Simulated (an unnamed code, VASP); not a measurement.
# BP: VASP beside the unnamed code

Aim: how closely do two programs agree when they are given the same cell, functional and k mesh? The cell is taken from a series of runs on this material, whose earlier steps may have relaxed, scaled, displaced or heated it; both programs get it as it stands.

Program: the unnamed code. Level of theory: plane waves, with VASP 6.6.1 beside it; HSE06. Results are calculated unless marked as measured.

### Step 1. Set-up

The cell holds 2 atoms: 1 B and 1 P. Cell: a = 3.262 Å, b = 3.226 Å, c = 23.200 Å, α = 90.0°, β = 90.0°, γ = 120.4°. Vacuum lies along c.

Coordinates:

```cif
data_structure
_symmetry_space_group_name_H-M 'P 1'
_symmetry_Int_Tables_number 1
_cell_length_a 3.2617
_cell_length_b 3.2256
_cell_length_c 23.2000
_cell_angle_alpha 90.000
_cell_angle_beta 90.000
_cell_angle_gamma 120.371
_cell_volume 210.59
loop_
_atom_site_label
_atom_site_type_symbol
_atom_site_fract_x
_atom_site_fract_y
_atom_site_fract_z
_atom_site_occupancy
B1 B 0.33279 0.66557 0.50000 1
P2 P 0.66721 0.33443 0.50000 1
```

### Step 2. VASP: single point, HSE06

A single point takes one fixed geometry, so differences don't come from the geometry; what else differs is listed under the comparison.

Lines of VASP's logs that name or quote its potential files are left out.

The run reads the wave functions of an earlier VASP run, which isn't shown here.

File INCAR:

```
SYSTEM = BP
PREC = Accurate
ENCUT = 420
EDIFF = 1E-06
NELM = 100
ISMEAR = 0
SIGMA = 0.01
LREAL = .FALSE.
ALGO = Normal
LHFCALC = .TRUE.
AEXX = 0.25
GGA = PE
HFSCREEN = 0.208
LASPH = .TRUE.
NBANDS = 10
PRECFOCK = Fast
LORBIT = 11
LWAVE = .FALSE.
LCHARG = .FALSE.
KPAR = 4
ISIF = 2
LDIPOL = .TRUE.
IDIPOL = 3
DIPOL = 0.5 0.5 0.5
LVHAR = .TRUE.
```

File POSCAR:

```
BP
1.0
    3.2616510392      0.0000000000      0.0000000000
   -1.6308255196      2.7829287273      0.0000000000
    0.0000000000      0.0000000000     23.2000000000
B P
1 1
Direct
    0.3327852014      0.6655704028      0.5000000000
    0.6672147986      0.3344295972      0.5000000000
```

File KPOINTS:

```
Automatic mesh
0
Gamma
6 6 1
0 0 0
```

The projector-augmented-wave data sets are B and P (PBE family, release 64).

Launch:

```sh
> mpirun -np 4 vasp_std
```

Numbers of over 12 decimals in the logs are rounded to 6 here.

The program printed:

```text
[banner, memory and clock lines left out]
running    4 mpi-ranks, on    1 nodes
 distrk:  each k-point on    1 cores,    4 groups
 distr:  one band on    1 cores,    1 groups

 POSCAR found type information on POSCAR B P
 POSCAR found :  2 types and       2 ions
 LDA part: xc-table for (Slater+PW92), standard interpolation
 found WAVECAR, reading the header
 POSCAR, INCAR and KPOINTS ok, starting setup
 FFT: planning ... GRIDC
 FFT: planning ... GRID_SOFT
 FFT: planning ... GRID
 reading WAVECAR
 the WAVECAR file was read successfully
 initial charge from wavefunction
 entering main loop
       N       E                     dE             d eps       ncg     rms          rms(c)
DAV:   1    -0.139221738396E+02   -0.13922E+02   -0.27157E-01   312   0.336E+00    0.161E+00
DAV:   2    -0.139234723316E+02   -0.12985E-02   -0.73450E-03   308   0.522E-01    0.113E+00
DAV:   3    -0.139226603999E+02    0.81193E-03   -0.15518E-03   344   0.206E-01    0.680E-01
DAV:   4    -0.139225063720E+02    0.15403E-03   -0.45651E-04   368   0.105E-01    0.402E-01
DAV:   5    -0.139224489245E+02    0.57448E-04   -0.44570E-05   364   0.361E-02    0.231E-01
DAV:   6    -0.139224246623E+02    0.24262E-04   -0.14263E-05   364   0.204E-02    0.127E-01
DAV:   7    -0.139224197547E+02    0.49075E-05   -0.63555E-06   304   0.127E-02    0.683E-02
DAV:   8    -0.139224208512E+02   -0.10965E-05   -0.17131E-06   300   0.717E-03    0.366E-02
DAV:   9    -0.139224238960E+02   -0.30448E-05   -0.69116E-07   310   0.445E-03    0.198E-02
DAV:  10    -0.139224272301E+02   -0.33341E-05   -0.38917E-07   290   0.303E-03    0.108E-02
DAV:  11    -0.139224304983E+02   -0.32682E-05   -0.23221E-07   310   0.214E-03    0.585E-03
DAV:  12    -0.139224332678E+02   -0.27695E-05   -0.14809E-07   288   0.156E-03    0.324E-03
DAV:  13    -0.139224357517E+02   -0.24839E-05   -0.11103E-07   310   0.125E-03    0.186E-03
DAV:  14    -0.139224376753E+02   -0.19236E-05   -0.79077E-08   290   0.998E-04    0.121E-03
DAV:  15    -0.139224394054E+02   -0.17301E-05   -0.64896E-08   310   0.866E-04    0.917E-04
DAV:  16    -0.139224407634E+02   -0.13580E-05   -0.48620E-08   290   0.732E-04    0.781E-04
DAV:  17    -0.139224418738E+02   -0.11104E-05   -0.38289E-08   312   0.638E-04    0.701E-04
DAV:  18    -0.139224427944E+02   -0.92061E-06   -0.30493E-08   288   0.561E-04
   1 F= -.13922443E+02 E0= -.13922443E+02  d E =-.701271E-22
```

Hardware: 4 MPI ranks of Intel Xeon Platinum 8375C at 2.90GHz (Ice Lake), shared host.

OUTCAR, selected parts (step 2):

```text
ion  position               nearest neighbor table
   1  0.333  0.666  0.500-   2 1.86   2 1.87   2 1.87
   2  0.667  0.334  0.500-   1 1.86   1 1.87   1 1.87

  LATTYP: Found a base centered orthorhombic cell.
 ALAT       =     3.2616510392
 B/A-ratio  =     1.7064539976
 C/A-ratio  =     7.1129620309

 Subroutine GETGRP returns: Found  4 space group operations
 (whereof  4 operations were pure point group operations)

The static configuration has the point symmetry C_2v.

 Found     13 irreducible k-points:

   k-points           NKPTS =     13   k-points in BZ     NKDIM =     36   number of bands    NBANDS=     10

   dimension x,y,z NGX =    24 NGY =   24 NGZ =  160
   dimension x,y,z NGXF=    48 NGYF=   48 NGZF=  320

   ENCUT  =  420.0 eV  30.87 Ry    5.56 a.u.   5.45  5.39 38.77*2*pi/ulx,y,z

   NELECT =       8.0000    total number of electrons

 k-points in reciprocal lattice and weights: Automatic mesh
   0.00000000  0.00000000  0.00000000       0.028
   0.16666667 -0.00000000  0.00000000       0.111
   0.33333333 -0.00000000  0.00000000       0.111
   0.50000000 -0.00000000  0.00000000       0.056
   0.00000000  0.16666667  0.00000000       0.056
   0.16666667  0.16666667  0.00000000       0.111
   0.33333333  0.16666667  0.00000000       0.111
   0.50000000  0.16666667  0.00000000       0.111
  -0.33333333  0.16666667  0.00000000       0.056
   0.00000000  0.33333333  0.00000000       0.056
   0.16666667  0.33333333  0.00000000       0.111
   0.33333333  0.33333333  0.00000000       0.056
   0.00000000  0.50000000  0.00000000       0.028

  exchange ACFDT corr.  =         0.00000000  see jH, gK, PRB 81, 115126

 dipolmoment           0.000000      0.000000     -0.000000 electrons x Angstroem

 average (electrostatic) potential at core
       1 -33.5164       2 -88.6959

 E-fermi :  -4.0353

 k-point     1 :       0.0000    0.0000    0.0000
  band No.  band energies     occupation
      1     -19.3045      2.00000
      2      -8.7278      2.00000
      3      -6.2304      2.00000
      4      -6.0897      2.00000
      5       0.2208      0.00000
      6       1.2863      0.00000
      7       1.3052      0.00000
      8       1.4150      0.00000
      9       1.5112      0.00000
    ...

 k-point     2 :       0.1667   -0.0000    0.0000
  band No.  band energies     occupation
      1     -18.8513      2.00000
      2      -8.2149      2.00000
      3      -8.1402      2.00000
      4      -6.8204      2.00000
      5       0.6012      0.00000
      6       0.8740      0.00000
      7       1.8039      0.00000
      8       2.0407      0.00000
      9       2.7390      0.00000
    ...

 k-point     3 :       0.3333   -0.0000    0.0000
  band No.  band energies     occupation
      1     -17.5640      2.00000
      2     -11.4089      2.00000
      3      -7.8209      2.00000
      4      -6.7444      2.00000
      5      -0.1574      0.00000
      6       0.1244      0.00000
      7       2.2907      0.00000
      8       3.3671      0.00000
      9       3.6199      0.00000
    ...

  Total       -1.7544030     -0.8591185     -0.0110822      0.0000000      0.0000000      0.0000000
  in kB      -13.3478830     -6.5363618     -0.0843156      0.0000000      0.0000000      0.0000000
  external PRESSURE =      -6.6561868 kB  Pullay stress =       0.0000000 kB

  energy-cutoff  :      420.00
  volume of cell :      210.59
      direct lattice vectors                 reciprocal lattice vectors
     3.261651039  0.000000000  0.000000000     0.306593191  0.179666836  0.000000000
    -1.630825520  2.782928727  0.000000000     0.000000000  0.359333673  0.000000000
     0.000000000  0.000000000 23.200000000     0.000000000  0.000000000  0.043103448

 POSITION                                       TOTAL-FORCE (eV/Angst)
 -----------------------------------------------------------------------------------
      0.00000      1.85223     11.60000         0.000000      0.008565      0.000000
      1.63083      0.93069     11.60000         0.000000     -0.008565      0.000000
 -----------------------------------------------------------------------------------
    total drift:                                0.000001      0.000010      0.000000

  FREE ENERGIE OF THE ION-ELECTRON SYSTEM (eV)
  ---------------------------------------------------
  free  energy   TOTEN  =       -13.9224427944 eV

  energy  without entropy=      -13.9224427944  energy(sigma->0) =      -13.92244279

 vacuum level on the upper side and lower side of the slab         1.373         1.373

 total charge
# of ion       s       p       d       tot
------------------------------------------
    1        0.696   1.206   0.000   1.902
    2        0.985   1.630   0.000   2.615
--------------------------------------------------
tot          1.681   2.837   0.000   4.517

[... 3 further parts left out ...]
```

The k-mesh is coarse for exact exchange; levels may shift by about 0.1 eV on a finer one.

### Step 3. The unnamed code: single point, HSE06

The unnamed code runs on its PAW soft_1 files.

The same cell, functional and mesh now go to the unnamed code, which takes its cutoff from its data sets.

File input.yaml:

```yaml
crystal:
  lattice:
    - [3.2616510392, 0.0, 0.0]
    - [-1.6308255196, 2.7829287273, 0.0]
    - [0.0, 0.0, 23.2]
  atoms:
    - { symbol: B, position: [0.3327852014, 0.6655704028, 0.5] }
    - { symbol: P, position: [0.6672147986, 0.3344295972, 0.5] }
  periodic: [true, true, false]
kpoints:
  mp_grid: { grid: [6, 6, 1] }
  band_path:
    path: [[0.0, 0.0, 0.0], [0.5, 0.0, 0.0], [0.3333333333, 0.3333333333, 0.0]]
    npoints: 1
hamiltonian:
  xc: hse06
  pseudopotentials: { kind: paw, paw: { folder: soft_1 } }
scf:
  occupations: { method: fixed }
  n_extra_bands: 4
output:
  eigenvalues: true
```

Launch:

```sh
> dft run input.yaml --threads 4 --pin off --max-ram 17510MiB --backend cpu --events-out ev --progress --plain --runs-dir out
```

The program printed:

```text
scf.n_extra_bands = 4 over 4 filled bands (N_el = 8.0): the run solves 8 bands
Engine: dft, aarch64-unknown-linux-gnu
Pseudopotentials: kind: paw
Pseudopotential: B, paw, valence charge 3, recommended cutoff 420 eV (normal), soft_1/B.paw
Pseudopotential: P, paw, valence charge 5, recommended cutoff 420 eV (normal), soft_1/P.paw
Functional definition: HSE06
  parameter a = 0.25
  parameter omega = 0.11/bohr
  exchange = pbe_x - a*pbe_x_sr(omega) + a*exact_x_sr(omega)
  correlation = pbe_c
davidson cushion auto → on  (no smearing: the cushion is to keep the highest requested band from converging to the state above it; pin scf.eigensolver.cushion to override)
Crystal: 2 atoms, lattice volume = 210.585 Å³
Basis set: ecut = 420 eV, 4173 PW (Γ)
Bands: 8, of which v1, the nominal top of the filled ones, is band 4 counted from 1 (3 counted from 0)
Symmetry: 4 space group operations
Space group: Amm2 (ITA 38), of the structure as read, at distance tolerance 5.9e-5 Å
k-points: 13 of 36 (time reversal used)
Non-local potential: B, projectors of the file, l = 0: 2, l = 1: 2, l = 2: 1
Non-local potential: P, projectors of the file, l = 0: 2, l = 1: 2, l = 2: 1
PAW form: soft (Blöchl's): semilocal exchange-correlation on the pseudo side does not see the compensation charge
PAW frozen core: B, regenerated for the run's functional, and the local potential with it (the file was generated under x = pbe(κ = 0.804, μ = 0.219515), c = pbe(β = 0.066725))
PAW frozen core: P, regenerated for the run's functional, and the local potential with it (the file was generated under x = pbe(κ = 0.804, μ = 0.219515), c = pbe(β = 0.066725))
PAW one-centre angular grid: B, 110 points (default); XC on 64 Gauss nodes
PAW one-centre angular grid: P, 110 points (default); XC on 64 Gauss nodes
Initial density: superposition of atomic densities (neutral atoms: chi_scale 0, normalization atom)
Initial wavefunctions: pseudopotential atomic-orbital guess
Functional: x = pbe(κ = 0.804, μ = 0.219515), c = pbe(β = 0.066725), warm-up for x = pbe(κ = 0.804, μ = 0.219515) + 0.25 (exact − pbe) at short range (hse, ω = 0.207870 Å⁻¹), c = pbe(β = 0.066725); HSE06 as pw.x's `hse` composes it (authors' and Libxc's form: `xc: wpbeh`)
iter 1 solved again at ethr=2.72e-2 eV; its pass at ethr=1.00e-1 eV (dr2=2.18e0 eV) is discarded
SCF iter   1: F=—  HF=-912.390576 eV  |F-HF|=—  |Δ(HF+E_count)|=         —  Δρ=2.96e-2  dr2=2.21e0  ethr=2.72e-2  ⟨swp⟩=2.8  Hψ=728  notcnv=0
preconditioner: auto → none  [insulator: Δε(μ)=0.136 eV  Ē_g=11.881 eV  n_scr=10 (ndim 8)  ℏωp=7.2 eV  f_vac=0.766]
SCF iter   2: F=—  HF=-911.724874 eV  |F-HF|=—  |Δ(HF+E_count)|=   6.66e-1  Δρ=1.16e-2  dr2=2.49e-1  ethr=2.72e-2  ⟨swp⟩=3.5  Hψ=302  notcnv=0  defer=9
SCF iter   3: F=—  HF=-911.664668 eV  |F-HF|=—  |Δ(HF+E_count)|=   6.02e-2  Δρ=4.79e-3  dr2=2.73e-2  ethr=3.11e-3  ⟨swp⟩=4.2  Hψ=306  notcnv=0  defer=11
iter 4 solved again at ethr=1.22e-5 eV; its pass at ethr=3.41e-4 eV (dr2=9.73e-4 eV) is discarded
SCF iter   4: F=—  HF=-911.662081 eV  |F-HF|=—  |Δ(HF+E_count)|=   2.59e-3  Δρ=8.63e-4  dr2=1.16e-3  ethr=1.22e-5  ⟨swp⟩=4.8  Hψ=724  notcnv=0  defer=9
eigensolver tolerance schedule calibrated: the retry pair's looser diagonalisation under-reported the residual by θ = 0.16 (0.11/decade); ethr = c·dr2/N_el runs at the constant in force after the calibration composes with the one it found (an armed cap, an earlier calibration), c = 7.9e-2
SCF iter   5: F=—  HF=-911.662004 eV  |F-HF|=—  |Δ(HF+E_count)|=   7.66e-5  Δρ=2.43e-4  dr2=1.62e-4  ethr=1.15e-5  ⟨swp⟩=3.8  Hψ=353  notcnv=0  defer=7
SCF iter   6: F=-911.661956 eV  HF=-911.661959 eV  |F-HF|=3.41e-6  |Δ(HF+E_count)|=   4.47e-5  Δρ=4.68e-5  dr2=5.61e-6  ethr=1.60e-6  ⟨swp⟩=3.3  Hψ=285  notcnv=0  defer=7
SCF 1 stopped early in 6 iterations: F = -911.661956 eV  dr2 = 5.61e-6
  greatest PAW one-centre occupation: 0.765 electrons in one spin orbital (limit 2), on the P atom at site 1 (counted from 0), in its partial waves of l = 0
Initial density: handed on by an earlier stage of this run
Initial wavefunctions: those handed on with the density
Functional: x = pbe(κ = 0.804, μ = 0.219515) + 0.25 (exact − pbe) at short range (hse, ω = 0.207870 Å⁻¹), c = pbe(β = 0.066725); HSE06 as pw.x's `hse` composes it (authors' and Libxc's form: `xc: wpbeh`)
Exchange kernel: α = 0.2500, screened, ω = 0.2079 Å⁻¹, Wigner–Seitz truncation, v(0) = 1044.7865 eV·Å³, q-mesh 6×6×1, nearest image of the exchange supercell L = 19.35 Å, pair-density grid 15×15×100, without the augmentation charges, whose exchange is taken in its separable form by FFT convolution over the k-point mesh (sized by the pseudopotential files, 20×20×160 at the most)
Frozen-core exchange: fock
SCF iter   1: F=—  HF=-912.217720 eV  |F-HF|=—  |Δ(HF+E_count)|=         —  Δρ=1.96e-3  dr2=8.27e-3  ethr=7.01e-7  ⟨swp⟩=14.5  Hψ=898  notcnv=2
preconditioner: auto → none  [insulator: Δε(μ)=1.394 eV  Ē_g=12.545 eV  n_scr=10 (ndim 8)  ℏωp=7.2 eV  f_vac=0.784]
SCF iter   2: F=—  HF=-912.214819 eV  |F-HF|=—  |Δ(HF+E_count)|=   2.90e-3  Δρ=4.36e-4  dr2=8.32e-4  ethr=7.01e-7  ⟨swp⟩=6.2  Hψ=536  notcnv=0  defer=4
SCF iter   3: F=—  HF=-912.217716 eV  |F-HF|=—  |Δ(HF+E_count)|=   2.90e-3  Δρ=2.37e-4  dr2=1.17e-4  ethr=7.01e-7  ⟨swp⟩=5.5  Hψ=497  notcnv=0  defer=6
SCF iter   4: F=—  HF=-912.217686 eV  |F-HF|=—  |Δ(HF+E_count)|=   2.97e-5  Δρ=3.91e-5  dr2=1.88e-5  ethr=7.01e-7  ⟨swp⟩=3.4  Hψ=354  notcnv=0  defer=5
SCF iter   5: F=—  HF=-912.217773 eV  |F-HF|=—  |Δ(HF+E_count)|=   8.70e-5  Δρ=5.50e-5  dr2=4.91e-6  ethr=4.46e-8  ⟨swp⟩=5.2  Hψ=450  notcnv=0  defer=6
SCF iter   6: F=-912.217772 eV  HF=-912.217772 eV  |F-HF|=1.55e-8  |Δ(HF+E_count)|=   1.22e-6  Δρ=4.64e-6  dr2=7.55e-7  ethr=4.13e-8  ⟨swp⟩=2.2  Hψ=263  notcnv=0  defer=3
SCF 2 stopped early in 6 iterations: F = -912.217772 eV  dr2 = 7.55e-7
  greatest PAW one-centre occupation: 0.759 electrons in one spin orbital (limit 2), on the P atom at site 1 (counted from 0), in its partial waves of l = 0
hybrid outer 1: dexx = +3.570e-3 eV, tail = 3.18e-6 eV
Exchange kernel: α = 0.2500, screened, ω = 0.2079 Å⁻¹, Wigner–Seitz truncation, v(0) = 1044.7865 eV·Å³, q-mesh 6×6×1, nearest image of the exchange supercell L = 19.35 Å, pair-density grid 15×15×100, without the augmentation charges, whose exchange is taken in its separable form by FFT convolution over the k-point mesh (sized by the pseudopotential files, 20×20×160 at the most)
Frozen-core exchange: fock
SCF iter   1: F=—  HF=-912.217724 eV  |F-HF|=—  |Δ(HF+E_count)|=         —  Δρ=8.89e-6  dr2=1.23e-7  ethr=1.99e-7  ⟨swp⟩=3.3  Hψ=285  notcnv=0
preconditioner: auto → none  [insulator: Δε(μ)=1.395 eV  Ē_g=12.593 eV  n_scr=10 (ndim 8)  ℏωp=7.2 eV  f_vac=0.784]
iter 2 solved again at ethr=1.13e-10 eV; its pass at ethr=1.23e-9 eV (dr2=9.01e-9 eV) is discarded
SCF iter   2: F=-912.217724 eV  HF=-912.217724 eV  |F-HF|=2.64e-9  |Δ(HF+E_count)|=   6.31e-9  Δρ=3.02e-6  dr2=3.08e-8  ethr=1.13e-10  ⟨swp⟩=3.5  Hψ=702  notcnv=0  defer=4
SCF 3 converged in 2 iterations: F = -912.217724 eV  dr2 = 3.08e-8
hybrid outer 2: dexx = +1.064e-7 eV, tail = 6.30e-8 eV, Δε = 9.95e-4 eV (about 1.71e-4 eV left of the loop's levels)
NSCF: frozen V_eff on 3 k-points
hybrid SCF converged: 2 outer / 8 inner (+6 warm-up), last move |dexx| = 1.06e-7 eV, tail = 6.30e-8 eV
Stability not checked: this state was not tested for a lower state beside it, because the functional holds exact exchange (a hybrid, or Hartree-Fock), whose exchange loop this test does not read (fock_operator; see scf.lower_state_search)
Free energy (F): -912.217724 eV
Frozen-core exchange: fock
Harris-Foulkes:  -912.217724 eV  (|F-HF|=2.64e-9)
Internal energy: -912.217724 eV  (E = F + TS)
E sigma→0 (E₀):  -912.217724 eV
Fermi energy:    -5.480263 eV
--- Per-component energies (eV) ---
  E_band       = -97.881307
  E_kinetic    = 116.268523
  E_local      = -3373.124546  (includes V_loc(G=0)·N_el)
  E_nonlocal   = 39.779508
  E_hartree    = 1617.770451
  E_xc         = -84.976395
  E_vxc        = -79.603245  (∫ρ·V_xc dr)
  E_exx        = -13.227808  (= α·E_x^exact, valence–valence)
  E_paw        = -643.126406  (= ΣΔE_a)
  E_vpaw       = -10.286857  (= ΣTr[D̂ρ^β])
  E_aug_tail   = 0.000005  (compensation charges beyond the density's cutoff)
  E_ewald      = 1428.507151
  E_core_change = -0.088209  (= ΣΔE_core)
  E_smearing   = -0.000000  (= −TS)
  E_closure    = -0.000000  (closes the sum)
  Σ components = -912.217724   (vs F -912.217724, Δ=4.55e-13)
--- Band table (eV; the first three rows and the last of 13) ---
  k-point 0: bands = ["-20.6922", "-10.1164", "-7.6278", "-7.4879", "-1.1848", "-0.1571", "-0.0880", "0.0248"]
  k-point 1: bands = ["-20.2274", "-9.5912", "-9.4124", "-8.3601", "-0.8973", "-0.5780", "0.3732", "1.0540"]
  k-point 2: bands = ["-18.9015", "-12.7172", "-9.4029", "-8.0820", "-1.8132", "-1.1816", "0.9293", "1.9673"]
  k-point 12: bands = ["-17.8668", "-14.0028", "-10.9383", "-6.8417", "-2.8633", "0.2922", "2.3228", "2.8286"]
  the weakly bound empty levels are not read free of the cell's end (exact_exchange)
```

Run time: 35 s. Hardware: 4 threads of Arm Neoverse N1, shared host; peak memory 0.91 GiB.

### Step 4. Comparison

Known differences besides the potentials themselves: exact exchange at q = 0 is treated differently, which shows on coarse meshes; VASP keeps PBE cores, the unnamed code makes them for the functional; fixed occupations in the unnamed code, narrow Gaussian smearing in VASP; the unnamed code cuts the interaction across the vacuum, VASP repeats the sheet with a dipole correction (LDIPOL); VASP takes a coarser grid for exact exchange (PRECFOCK = Fast). Total energies have different zeros and are not compared.

Both answers:

```
              quantity  unnamed  VASP  difference
gap on the k mesh (eV)   1.395  1.407      -0.012
```

A gap on the mesh is an upper bound, since the band edges may lie between its points. Where the cell holds vacuum, a pressure given here is an average over it and none of the material.

### Step 5. Outcome

| Item | Value |
| --- | --- |
| difference in gap on the k mesh (single point, HSE06) | -0.012 eV |

What this shows: The difference in gap on the k mesh is -0.012 eV (single point, HSE06), within the 0.08 eV picked in this series as the mark of a large difference. Such differences can come from data sets, numerical settings and the points named under the comparisons, not from the functional's error against experiment.

[Lines on the potential files, build, host, timing and source positions are cut from VASP's logs without a mark.]

[Logs are printed without paths, hosts, clocks, repeated set-up lines and the standing remarks that a program may print on its own settings, such as how far it seeks lower states.]

[Hosts, paths, dates, database ids (printed as entryN), source tags and the programs' standing remarks are cut or masked in the printed files.]

[VASP runs that did not converge can be left out without a line of their own.]
